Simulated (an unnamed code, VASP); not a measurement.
# ZrSe2: VASP beside the unnamed code, part 2 of 2

Aim: how closely do two programs agree when they are given the same cell, functional and k mesh? The cell is taken from a series of runs on this material, whose earlier steps may have relaxed, scaled, displaced or heated it; both programs get it as it stands.

VASP 6.6.1 and the unnamed code.

So far: Starting point; VASP: zone-centre phonons, PBE, pair 1.

### 3. The unnamed code: zone-centre phonons, PBE, pair 1

Level of this step: the unnamed code beside VASP: Kohn-Sham DFT, plane waves, PBE (unnamed code).

The unnamed code runs on its PAW soft_1 files.

The same cell, functional and mesh now go to the unnamed code, which takes its cutoff from its data sets.

Input file input.yaml:

```yaml
crystal:
  lattice:
    - [3.8748698331, 0.0, 0.0]
    - [-1.9374349166, 3.3557357118, 0.0]
    - [0.0, 0.0, 29.9272]
  atoms:
    - { symbol: Zr, position: [0.0, 0.0, 0.3341441899] }
    - { symbol: Se, position: [0.3333333333, 0.6666666667, 0.3858507645] }
    - { symbol: Se, position: [0.6666666667, 0.3333333333, 0.2824376153] }
  periodic: [true, true, false]
kpoints:
  mp_grid: { grid: [12, 12, 1] }
hamiltonian:
  xc: pbe
  pseudopotentials: { kind: paw, paw: { folder: soft_1 } }
scf:
  occupations: { method: fixed }
output:
  eigenvalues: true
phonons:
  method: dfpt
```

Command:

```bash
dft run input.yaml --threads 4 --pin off --max-ram 16384MiB --backend cpu --events-out ev --progress --plain --runs-dir out
```

Numbers of over 12 decimals in the logs are rounded to 6 here.

The log of the run:

```text
Warning: crystal.symmetry: narrowed to the stabiliser of the run's FFT grids — unitary ops 12 → 6. A phonons.method: dfpt run fills in the rows of the dynamical matrix that it does not solve by its symmetry operations, which is exact only for operations that map its FFT grids onto themselves: filled in by any other, the frequencies could depend on the order in which like atoms are typed, or, by more than the grids' own error, on where the crystal sits among the grids' points. Excluded: 6 operations. The run can therefore solve more perturbations, solve them on more k-points, or both, and cost more. [rest of the remark cut]
Engine: dft, x86_64-unknown-linux-gnu
Pseudopotentials: kind: paw
Pseudopotential: Zr, paw, valence charge 12, recommended cutoff 420 eV (normal), soft_1/Zr.paw
Pseudopotential: Se, paw, valence charge 16, recommended cutoff 420 eV (normal), soft_1/Se.paw
Functional definition: PBE
  parameter kappa = 0.804
  parameter beta = 0.066725
  exchange = pbe_x(kappa = kappa, mu = beta*pi^2/3)
  correlation = pbe_c(beta = beta)
Crystal: 3 atoms, lattice volume = 389.145 Å³
Basis set: ecut = 420 eV, 7685 PW (Γ), exchange–correlation on 54×54×432 points (8 copies of the dense FFT grid, shifted against one another)
Bands: 27, of which v1, the nominal top of the filled ones, is band 22 counted from 1 (21 counted from 0)
Symmetry: 12 space group operations
k-points: 43 of 144 (irreducible under 2 space group operations, time reversal used)
Non-local potential: Zr, projectors of the file, l = 0: 3, l = 1: 2, l = 2: 2, l = 3: 1
Non-local potential: Se, projectors of the file, l = 0: 2, l = 1: 2, l = 2: 3, l = 3: 1
PAW form: soft (Blöchl's): semilocal exchange-correlation on the pseudo side does not see the compensation charge
PAW one-centre angular grid: Zr, 590 points (default); XC on 64 Gauss nodes
PAW one-centre angular grid: Se, 590 points (default); XC on 64 Gauss nodes
Initial density: superposition of atomic densities (neutral atoms: chi_scale 0, normalization atom)
Initial wavefunctions: pseudopotential atomic-orbital guess
Functional: x = pbe(κ = 0.804, μ = 0.219515), c = pbe(β = 0.066725)
SCF iter   1: F=—  HF=-15126.622696 eV  |F-HF|=—  |Δ(HF+E_count)|=         —  Δρ=1.78e-2  dr2=2.01e0  ethr=3.10e-3  ⟨swp⟩=6.7  Hψ=5041  notcnv=0  defer=123
preconditioner: auto → Resta (q_TF=auto, 1.897 Å⁻¹)  ε∞=1.8  [insulator: Δε(μ)=1.432 eV  Ē_g=8.264 eV  n_scr=36 (ndim 8)  ℏωp=7.5 eV  f_vac=0.766  ε∞_Penn≈1.8  vacuum switching on, ρ_ref=5.0e-3 e/Å³]
SCF iter   2: F=—  HF=-15126.146841 eV  |F-HF|=—  |Δ(HF+E_count)|=   4.76e-1  Δρ=7.87e-3  dr2=4.70e-1  ethr=3.10e-3  ⟨swp⟩=4.2  Hψ=2485  notcnv=0  defer=123
SCF iter   3: F=—  HF=-15126.094402 eV  |F-HF|=—  |Δ(HF+E_count)|=   5.24e-2  Δρ=4.85e-3  dr2=1.26e-1  ethr=1.07e-3  ⟨swp⟩=3.3  Hψ=1723  notcnv=0  defer=121
SCF iter   4: F=—  HF=-15126.082922 eV  |F-HF|=—  |Δ(HF+E_count)|=   1.15e-2  Δρ=2.10e-3  dr2=1.65e-2  ethr=2.85e-4  ⟨swp⟩=2.5  Hψ=1624  notcnv=0  defer=128
SCF iter   5: F=—  HF=-15126.083563 eV  |F-HF|=—  |Δ(HF+E_count)|=   6.40e-4  Δρ=4.21e-4  dr2=4.56e-4  ethr=3.74e-5  ⟨swp⟩=3.1  Hψ=2114  notcnv=0  defer=128
SCF iter   6: F=—  HF=-15126.083761 eV  |F-HF|=—  |Δ(HF+E_count)|=   1.98e-4  Δρ=8.66e-5  dr2=4.07e-5  ethr=1.04e-6  ⟨swp⟩=3.0  Hψ=2070  notcnv=0  defer=128
SCF iter   7: F=—  HF=-15126.083765 eV  |F-HF|=—  |Δ(HF+E_count)|=   4.01e-6  Δρ=1.79e-5  dr2=1.33e-6  ethr=9.25e-8  ⟨swp⟩=3.6  Hψ=2087  notcnv=0  defer=127
SCF iter   8: F=—  HF=-15126.083835 eV  |F-HF|=—  |Δ(HF+E_count)|=   6.98e-5  Δρ=2.93e-6  dr2=2.47e-8  ethr=3.03e-9  ⟨swp⟩=3.3  Hψ=2311  notcnv=0  defer=120
SCF iter   9: F=—  HF=-15126.083835 eV  |F-HF|=—  |Δ(HF+E_count)|=   9.61e-9  Δρ=1.03e-6  dr2=2.40e-9  ethr=5.61e-11  ⟨swp⟩=3.2  Hψ=2129  notcnv=0  defer=120
SCF iter  10: F=—  HF=-15126.083835 eV  |F-HF|=—  |Δ(HF+E_count)|=   2.54e-9  Δρ=2.06e-7  dr2=1.84e-10  ethr=5.47e-12  ⟨swp⟩=3.3  Hψ=2306  notcnv=0  defer=117
SCF iter  11: F=-15126.083835 eV  HF=-15126.083835 eV  |F-HF|=5.46e-12  |Δ(HF+E_count)|=  9.46e-11  Δρ=3.47e-8  dr2=9.24e-12  ethr=1.00e-12  ⟨swp⟩=22.7  Hψ=9570  notcnv=0
SCF 1 converged in 11 iterations: F = -15126.083835 eV  dr2 = 9.24e-12
  greatest PAW one-centre occupation: 1.000 electrons in one spin orbital (limit 2), on the Se atom at site 2 (counted from 0), in its partial waves of l = 2
DFPT response loops at Γ: preconditioner auto → none (the input reference at scf.mixing.eps_inf says where Resta's filter doesn't serve); β = 0.50; Broyden in place of MSR1
SCF converged after 11 iterations
Free energy (F): -15126.083835 eV
Harris-Foulkes:  -15126.083835 eV  (|F-HF|=5.46e-12)
Internal energy: -15126.083835 eV  (E = F + TS)
E sigma→0 (E₀):  -15126.083835 eV
Fermi energy:    -5.793501 eV
--- Per-component energies (eV) ---
  E_band       = -1525.802990
  E_kinetic    = 534.852090
  E_local      = -85141.963775  (includes V_loc(G=0)·N_el)
  E_nonlocal   = -636.251361
  E_hartree    = 42275.339839
  E_xc         = -324.889991
  E_vxc        = -363.366550  (∫ρ·V_xc dr)
  E_paw        = -7223.322618  (= ΣΔE_a)
  E_vpaw       = -469.752420  (= ΣTr[D̂ρ^β])
  E_aug_tail   = -0.000787  (compensation charges beyond the density's cutoff)
  E_ewald      = 35390.152768
  E_smearing   = -0.000000  (= −TS)
  E_closure    = -0.000000  (closes the sum)
  Σ components = -15126.083835   (vs F -15126.083835, Δ=0.00e0)
--- Band table (eV; the first three rows and the last of 43) ---
  k-point 0: bands = [... 18 lower, -8.2724, -6.6572, -5.7935, -5.7935, -4.6196, -4.6196, -3.9019, -1.2285, ... 1 higher]
  k-point 1: bands = [... 18 lower, -8.2381, -6.5011, -6.3208, -6.0250, -4.5370, -4.3640, -3.7553, -1.6808, ... 1 higher]
  k-point 2: bands = [... 18 lower, -8.1543, -7.2597, -6.4099, -6.2847, -4.6037, -3.9261, -3.4698, -2.1339, ... 1 higher]
  k-point 42: bands = [... 18 lower, -8.2705, -7.8755, -7.8751, -7.0270, -4.0783, -3.5717, -3.1770, -1.9021, ... 1 higher]
--- Phonons (Γ-DFPT): 6 representative perturbations + reference, on 43 of 144 k-points (Σ response iterations 28) ---
  ASR residual: 7.042e-5 → 0.000e0 eV/Å²; symmetrization residual: 3.626e-5 eV/Å²
  The last average, over the group as it would stand without the narrowing to the FFT grids, took up to 4.024e-6 eV/Å² of the zone centre's force constants
  ASR residual per site (eV/Å²): 3.27e-5 5.32e-5 7.04e-5
  Γ frequencies (cm⁻¹): 0.00 0.00 0.00 95.06 95.06 138.90 138.90 177.18 237.55
  non-analytic LO–TO correction: not included (Born effective charges unavailable; polar crystals: no LO–TO splitting at Γ)
```

Elapsed: 37 s, on 4 threads of AMD EPYC 9R45 (Zen 5), shared host; peak memory 1.9 GiB.

### 4. Differences

Known differences besides the potentials themselves: fixed occupations in the unnamed code, narrow Gaussian smearing in VASP; the unnamed code cuts the interaction across the vacuum, VASP repeats the sheet without a dipole correction; the data sets hold 44 valence electrons in the unnamed code (on its PAW soft_1 files) and 24 in VASP; the cutoff is 420 eV in the unnamed code and 500 eV in VASP. Total energies have different zeros and are not compared.

Compared:

| quantity | unnamed code | VASP | difference |
| --- | --- | --- | --- |
| optical mode 1 to 2 (cm⁻¹) | 95.1 | 97.8 | -2.77 % |
| optical mode 3 to 4 (cm⁻¹) | 138.9 | 139.4 | -0.34 % |
| optical mode 5 (cm⁻¹) | 177.2 | 177.3 | -0.08 % |
| optical mode 6 (cm⁻¹) | 237.6 | 237.6 | -0.04 % |

Modes are paired by rising frequency, not by their patterns, so a pair may set unlike modes beside each other; they are those without the splitting of longitudinal modes. Where the cell holds vacuum, a pressure given here is an average over it and none of the material.

### 5. VASP: zone-centre phonons, PBE, pair 2

Second derivatives magnify differences that forces hide, and they need a tight electronic threshold.

Input file INCAR:

```
SYSTEM = ZrSe2
PREC = Accurate
ENCUT = 500
EDIFF = 1E-08
NELM = 120
ISMEAR = 0
SIGMA = 0.01
LREAL = .FALSE.
ALGO = Normal
GGA = PE
NBANDS = 18
LASPH = .TRUE.
LORBIT = 11
LWAVE = .FALSE.
LCHARG = .FALSE.
ISIF = 2
IBRION = 8
GGA_COMPAT = .FALSE.
EFERMI = MIDGAP
NELMDL = -8
KPAR = 2
```

Input file POSCAR:

```
ZrSe2
1.0
    3.9888365928      0.0000000000      0.0000000000
   -1.9944182964      3.2899369724      0.0000000000
    0.0000000000      0.0000000000     29.9272000000
Zr Se
1 2
Direct
    0.0000000000      0.0000000000      0.3341441899
    0.3369221142      0.6738442283      0.3855681851
    0.6630778859      0.3261557717      0.2827201947
```

Input file KPOINTS:

```
Automatic mesh
0
Gamma
12 12 1
0 0 0
```

The projector-augmented-wave data sets are Zr_sv and Se (PBE family, release 64).

Command:

```bash
mpirun -np 2 vasp_std
```

The log of the run:

```text
[... set-up lines as in an earlier step ...]
 entering main loop
       N       E                     dE             d eps       ncg     rms          rms(c)
DAV:   1     0.156289034466E+03    0.15629E+03   -0.94904E+03  2052   0.915E+02
DAV:   2    -0.761630325225E+00   -0.15705E+03   -0.15409E+03  2104   0.202E+02
DAV:   3    -0.207479992724E+02   -0.19986E+02   -0.19933E+02  2812   0.652E+01
DAV:   4    -0.213927710403E+02   -0.64477E+00   -0.64378E+00  2262   0.102E+01
[...]
DAV:  27    -0.195391688804E+02   -0.34297E-07    0.14295E-09  1322   0.363E-05    0.645E-06
DAV:  28    -0.195391689001E+02   -0.19701E-07    0.14208E-09  1252   0.296E-05    0.415E-06
DAV:  29    -0.195391689047E+02   -0.45179E-08    0.14827E-09  1144   0.158E-05
   1 F= -.19539169E+02 E0= -.19539169E+02  d E =0.000000E+00
 Linear response reoptimize wavefunctions to high precision
DAV:   1    -0.195391689066E+02   -0.19472E-08    0.14937E-09  1396   0.830E-06
DAV:   2    -0.195391689066E+02   -0.30013E-10    0.15034E-09  1022   0.262E-06
[...]
RMM:  14    -0.810188726217E-01    0.38547E-07   -0.48449E-07  4108   0.104E-04    0.109E-05
RMM:  15    -0.810189687774E-01   -0.96156E-07    0.12440E-07  3733   0.728E-05    0.112E-05
RMM:  16    -0.810189656734E-01    0.31040E-08   -0.42181E-08  4030   0.434E-05    0.755E-06
 first order change of Fermi-energy  -0.90710E-01
 force on displaced ion       2 direction 2 :   0.000  -3.413  -0.464
 Linear response progress:
  Degree of freedom:   6/  6
       N       E                     dE             d eps       ncg     rms          rms(c)
RMM:   1    -0.121054986380E+00   -0.12105E+00   -0.78331E-03  3954   0.128E+00
RMM:   2    -0.113761042832E+00    0.72939E-02   -0.70003E-03  3082   0.388E-01    0.135E-01
RMM:   3    -0.113839215795E+00   -0.78173E-04   -0.69543E-04  3027   0.129E-01    0.939E-02
RMM:   4    -0.113969884997E+00   -0.13067E-03   -0.25733E-04  3443   0.667E-02    0.295E-02
[...]
RMM:  16    -0.113982577741E+00   -0.44661E-07    0.17442E-07  3824   0.566E-05    0.496E-06
RMM:  17    -0.113982593198E+00   -0.15457E-07    0.15156E-07  3937   0.345E-05    0.331E-06
RMM:  18    -0.113982600770E+00   -0.75719E-08    0.86842E-08  3623   0.269E-05    0.155E-06
 first order change of Fermi-energy  -0.25183E+00
 force on displaced ion       2 direction 3 :  -0.000  -0.445  -7.413
 Linear response finished
```

From OUTCAR (step 5):

```text
  Total       -2.2337784     -0.4544911      0.0343884      0.0000000      0.0020597      0.0000000
  in kB       -9.1127774     -1.8541123      0.1402887      0.0000000      0.0084025      0.0000000
  external PRESSURE =      -3.6088670 kB  Pullay stress =       0.0000000 kB

 POSITION                                       TOTAL-FORCE (eV/Angst)
 -----------------------------------------------------------------------------------
      0.00000      0.00000     10.00000        -0.000000      0.000000      0.000000
      0.00000      2.21691     11.53898         0.000000      0.000579      0.014422
      1.99442      1.07303      8.46102        -0.000000     -0.000579     -0.014422
 -----------------------------------------------------------------------------------
    total drift:                               -0.000001     -0.000001      0.000002

[... 2 further parts left out ...]
```

### 6. The unnamed code: zone-centre phonons, PBE, pair 2

The same cell, functional and mesh now go to the unnamed code, which takes its cutoff from its data sets.

The cell is taken from a series of runs on this material, whose earlier steps may have relaxed, scaled, displaced or heated it; both programs get it as it stands.

input.yaml, the sections that differ from step 3:

```yaml
crystal:
  lattice:
    - [3.9888365928, 0.0, 0.0]
    - [-1.9944182964, 3.2899369724, 0.0]
    - [0.0, 0.0, 29.9272]
  atoms:
    - { symbol: Zr, position: [0.0, 0.0, 0.3341441899] }
    - { symbol: Se, position: [0.3369221141, 0.6738442283, 0.3855681851] }
    - { symbol: Se, position: [0.6630778859, 0.3261557717, 0.2827201947] }
  periodic: [true, true, false]
# kpoints, hamiltonian, scf, output, phonons: as in step 3
```

Command:

```bash
dft run input.yaml --threads 4 --pin off --max-ram 16384MiB --backend cpu --events-out ev --progress --plain --runs-dir out
```

The log of the run:

```text
[...]
Crystal: 3 atoms, lattice volume = 392.735 Å³
Basis set: ecut = 420 eV, 7729 PW (Γ), exchange–correlation on 54×54×432 points (8 copies of the dense FFT grid, shifted against one another)
Bands: 27, of which v1, the nominal top of the filled ones, is band 22 counted from 1 (21 counted from 0)
Symmetry: 4 space group operations
[...]
k-point 2: bands = [... 18 lower, -8.3044, -7.1696, -6.6174, -6.2274, -4.5503, -4.0399, -3.5221, -2.0879, ... 1 higher]
  k-point 42: bands = [... 18 lower, -8.3129, -7.9576, -7.7563, -6.9879, -4.0496, -3.5166, -3.4869, -1.8467, ... 1 higher]
[...]
ASR residual: 7.242e-5 → 0.000e0 eV/Å²; symmetrization residual: 1.714e-5 eV/Å²
[...]
ASR residual per site (eV/Å²): 3.41e-5 6.99e-5 7.24e-5
  Γ frequencies (cm⁻¹): 0.00 0.00 0.00 84.88 94.68 135.91 140.30 176.07 235.41
[...]
[key lines of the parts left out:]
SCF converged after 11 iterations
Free energy (F): -15126.050120 eV
Fermi energy:    -5.704890 eV
```

Run time: 56 s. Hardware: 4 threads of AMD EPYC 9R45 (Zen 5), shared host; peak memory 1.9 GiB.

### 7. Differences

What differs besides the data sets and the points named for the pairs above, as far as they apply: the data sets hold 44 valence electrons in the unnamed code (on its PAW soft_1 files) and 24 in VASP. Total energies have different zeros and are not compared.

Both answers:

```csv
quantity,unnamed code,VASP,difference
optical mode 1 (cm⁻¹),84.9,86.0,-1.34 %
optical mode 2 (cm⁻¹),94.7,99.8,-5.18 %
optical mode 3 (cm⁻¹),135.9,136.4,-0.38 %
optical mode 4 (cm⁻¹),140.3,140.7,-0.28 %
optical mode 5 (cm⁻¹),176.1,176.4,-0.17 %
optical mode 6 (cm⁻¹),235.4,235.5,-0.02 %
```

Modes are paired by rising frequency, not by their patterns, so a pair may set unlike modes beside each other; they are those without the splitting of longitudinal modes. Where the cell holds vacuum, a pressure given here is an average over it and none of the material.

### 8. What came out

- r.m.s. difference of the optical zone-centre modes, each program's sorted by frequency (zone-centre phonons, PBE, pair 1): 1.6 cm⁻¹
- difference in optical mode 1 to 2 (zone-centre phonons, PBE, pair 1): -2.8 %
- r.m.s. difference of the optical zone-centre modes, each program's sorted by frequency (zone-centre phonons, PBE, pair 2): 2.2 cm⁻¹
- difference in optical mode 2 (zone-centre phonons, PBE, pair 2): -5.2 %

**Reading.** The r.m.s. difference of the optical zone-centre modes, each program's sorted by frequency is 1.6 cm⁻¹ (zone-centre phonons, PBE, pair 1). The data sets hold unlike numbers of valence electrons (44 in the unnamed code and 24 in VASP), so part of the differences may come from the potentials. Among the rows given in per cent, the largest difference of the zone-centre phonons, PBE, pair 1 pair is in optical mode 1 to 2, -2.8 %. Among the rows given in per cent, the largest difference of the zone-centre phonons, PBE, pair 2 pair is in optical mode 2, -5.2 %. Such differences can come from data sets, numerical settings and the points named under the comparisons, not from the functional's error against experiment.

[Lines on the potential files, build, host, timing and source positions are cut from VASP's logs without a mark.]

[Logs are printed without paths, hosts, clocks, repeated set-up lines and the standing remarks that a program may print on its own settings, such as how far it seeks lower states.]

[Hosts, paths, dates, database ids (printed as entryN), source tags and the programs' standing remarks are cut or masked in the printed files.]

[VASP runs that did not converge can be left out without a line of their own.]
